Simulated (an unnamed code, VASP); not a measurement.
## KRuSe3: VASP beside the unnamed code

```
CELL_PARAMETERS angstrom
5.15898 0.00000 0.00000
0.00000 5.15898 0.00000
0.00000 0.00000 5.15898
ATOMIC_POSITIONS crystal
K 0.00000 0.00000 0.00000
Ru 0.50000 0.50000 0.50000
Se 0.50000 0.00000 0.00000
Se 0.00000 0.50000 0.00000
Se 0.00000 0.00000 0.50000
```

Change from the starting cell: species swapped into the NbAgO3 type (Pm-3m, No. 221).

Alike in both runs: task relaxation of cell and atoms; functional PBE; k mesh 4 × 4 × 4; occupations gaussian, width 0.1 eV; collinear spin.

```csv
,VASP,unnamed code
version,VASP 6.6.1,unnamed code
potentials or method,"VASP PAW PBE potentials, release 64 (K_sv, Ru_pv, Se)","scalar-relativistic, plane waves, PAW"
plane-wave cutoff (eV),600,420
valence electrons in the cell,41,73
```

```csv
,VASP,unnamed code,unnamed code less VASP
"gap on the k mesh at the Fermi level, each at its own relaxed structure (eV)",none,none,-
net moment per atom (μB),0.00,0.43,+0.426
size of the moment on the site where the two differ most (μB),0.00,3.12,+3.125
relaxed volume (Å³/atom),31.65,33.37,+1.722
relaxed cell length with the largest relative difference (Å),5.409,5.505,+0.0964
energy change over the relaxation (meV/atom),119,-78,-197.5
```

The net moments differ so much that the two runs ended in different magnetic states, which moves the other rows too. Site moments also hang on the region over which each program counts them. A gap of «none» marks a metal or a gap that the smearing closes. The two sets of potentials don't hold the same shells in valence.

Caveats: the volume moved by over 15 % (VASP).

How long it took:

|  | VASP | unnamed code |
| --- | --- | --- |
| wall time | not given | 55 s |
| run on | 1 core | 1 thread |
| processor | Intel Xeon Platinum 8259CL (Skylake/Cascade Lake) | Arm Neoverse V1 |
| launch command | `mpirun -np 1 vasp_std > vasp.out` | `dft run input.yaml --threads 1 --pin off --max-ram 2048MiB --backend cpu --events-out ev --progress --plain --runs-dir out` |

Each run was timed once on a host shared with other jobs, which can slow it. The unnamed code's time covers its whole relaxation, of 5 steps. The unnamed code was a development build. These times show the scale of the cost.
